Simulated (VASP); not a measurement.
## N (space group P4_2/mnm): computed properties

Computed with PBEsol GGA, VASP's PBE PAW potentials (set 64) (plane waves; VASP).

For N, the space group is P4_2/mnm (136) and the cell is a = 4.094 Å, b = 4.094 Å, c = 5.367 Å, α = 90.00°, β = 90.00°, γ = 90.00°. The volume per atom comes out as 22.49 Å^3/atom, the band gap (over mesh and band path) comes out as 6.79 eV and the smallest direct gap (over mesh and band path) is 6.99 eV. The band-edge character is indirect, A to Γ and the density comes out as 1.03 g/cm³. The mean ε∞ (DFPT) is 1.62 and the mean ε∞ (independent particles) comes out as 1.90.

Space group P4₂/mnm (No. 136); a = 4.094 Å, b = 4.094 Å, c = 5.367 Å, α = 90.00°, β = 90.00°, γ = 90.00°

```tsv
atom	site	symmetry	x	y	z
N	4f	m.2m	0.0960	0.0960	0.0000
```

Without a dispersion term in the relaxation, distances and binding between the weakly bound layers, chains or molecules are unreliable, and so is what depends on them.

The structure comes from a computed database's N entry (P4_2/mnm); how it stands against other phases isn't given here. It was relaxed first. Symmetry was kept, so distortions that lower it aren't found.
